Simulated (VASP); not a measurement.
Method: vdW-DF2, VASP's PBE PAW potentials (set 64) (plane waves; VASP).

Input for VASP

INCAR:
```
ALGO  =  Normal   ! blocked Davidson
AGGAC  =  0.0
PREC  =  Accurate
ISIF  =  2
GGA  =  ML
LEFG  =  .True.
LREAL  =  .False.   ! projection in real space or not
SYSTEM  =  Be2C
LASPH  =  .True.
ISMEAR  =  -5   ! tetrahedra, Bloechl
EDIFF  =  1E-7   ! SCF stop (eV)
ENCUT  =  520   ! plane-wave cut-off (eV)
LORBIT  =  11   ! lm-projected
NEDOS  =  601   ! DOS grid
LUSE_VDW  =  .True.
LWAVE  =  .False.
LCHARG  =  .True.
ZAB_VDW  =  -1.8867
NELM  =  100
```

File POSCAR:
```
Be2C
1
    0.0000000000     2.1763821167     2.1763821167
    2.1763821167     0.0000000000     2.1763821167
    2.1763821167     2.1763821167     0.0000000000
Be C
2 1
Direct
  0.2500000000   0.2500000000   0.2500000000
  0.7500000000   0.7500000000   0.7500000000
  0.0000000000   0.0000000000   0.0000000000
```

### KPOINTS
```
K-points
0
G
 10 10 10
```

POTCAR, in this order: Be C (PBE.64 set). Program: vasp_std.

Q: What does the run give for the energy per atom (σ→0), band gap (on the k-mesh)?

A: 
```json
{
 "energy per atom (σ→0)": "-4.732 eV/atom",
 "band gap (on the k-mesh)": "1.78 eV"
}
```

**OSZICAR**
```
...
DAV:   9    -0.141964917392E+02    0.10790E-04   -0.35838E-04  1224   0.204E-01    0.143E-01
DAV:  10    -0.141964884694E+02    0.32698E-05   -0.60210E-04   768   0.362E-01    0.773E-03
DAV:  11    -0.141964842184E+02    0.42510E-05   -0.44882E-06  1192   0.235E-02    0.564E-03
DAV:  12    -0.141964824960E+02    0.17224E-05   -0.57361E-06   768   0.373E-02    0.196E-03
DAV:  13    -0.141964826467E+02   -0.15075E-06   -0.49483E-08   832   0.235E-03    0.142E-03
DAV:  14    -0.141964829652E+02   -0.31849E-06   -0.39528E-08   536   0.293E-03    0.194E-04
DAV:  15    -0.141964829608E+02    0.44252E-08   -0.10175E-08   448   0.128E-03
   1 F= -.14196483E+02 E0= -.14196483E+02  d E =0.000000E+00
```

The compound is Be2C in the antifluorite structure. It was relaxed first.
